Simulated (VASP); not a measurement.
An input for Quantum ESPRESSO's pw.x (written as the equivalent of a VASP run, and not itself run):

```
&CONTROL
  calculation = 'scf'
  pseudo_dir = './pseudo'
  outdir = './out'
  tprnfor = .true.
  tstress = .true.
/
&SYSTEM
  ibrav = 0
  nat = 4
  ntyp = 2
  ecutwfc = 96
  occupations = 'tetrahedra'
  input_dft = 'vdw-df-obk8'
  nspin = 2
  starting_magnetization(1) = 0.28
  starting_magnetization(2) = -0.01
/
&ELECTRONS
  conv_thr = 7.3e-09
  electron_maxstep = 100
/
ATOMIC_SPECIES
  Mn 54.938 Mn.upf
  As 74.922 As.upf
CELL_PARAMETERS angstrom
     1.8291338   -3.1681522    0.0000000
     1.8291338    3.1681522    0.0000000
     0.0000000    0.0000000    5.4944431
ATOMIC_POSITIONS crystal
  Mn   0.0000000  0.0000000  0.5000000
  Mn   0.0000000  0.0000000  0.0000000
  As   0.3333330  0.6666670  0.2500000
  As   0.6666670  0.3333330  0.7500000
K_POINTS automatic
  11 11 6 0 0 0
```

Question: Write the VASP files for the same calculation (optB88-vdW).

Answer: One answer among several that fit: 
File KPOINTS:
```
Automatic
0
gamma
  11 11 6
0 0 0
```

**INCAR**
```
! general
SYSTEM    =  MnAs
PREC      =  Accurate
ENCUT     =  520
LREAL     =  F
LASPH     =  T

! electronic loop
EDIFF     =  1E-7
NELM      =  100
ALGO      =  Normal
LMAXMIX   =  4

! smearing
ISMEAR    =  -5

! functional
GGA       =  BO
LUSE_VDW  =  T
AGGAC     =  0.0
PARAM1    =  0.1833333333
PARAM2    =  0.22

! spin
ISPIN     =  2
MAGMOM    =  2.8 2.8 -0.1 -0.1

! ions
ISIF      =  2

! output
LWAVE     =  F
LCHARG    =  T
LORBIT    =  11
NEDOS     =  601

! other
LEFG      =  T
```

### POSCAR
```
MnAs
1
    1.8291337948    -3.1681521923     0.0000000000
    1.8291337948     3.1681521923     0.0000000000
    0.0000000000     0.0000000000     5.4944431018
Mn As
2 2
Direct
  0.0000000000   0.0000000000   0.5000000000
  0.0000000000   0.0000000000   0.0000000000
  0.3333330000   0.6666670000   0.2500000000
  0.6666670000   0.3333330000   0.7500000000
```

POTCAR, in this order: Mn_pv As (PBE.64 set). Program: vasp_std.

What does not carry over: the potentials are each code's own (VASP's PAW set, PseudoDojo norm-conserving files in pw.x), so ENCUT and ecutwfc are chosen apart and not converted; conv_thr bounds pw.x's estimated SCF error, while EDIFF bounds the energy change between steps; starting_magnetization is a fraction of the valence charge and MAGMOM a moment in μB, so they match only roughly; the field gradients of LEFG aren't asked of the other code.

The compound is MnAs in the NiAs type structure. It was relaxed first, which changed the volume by -7 %.
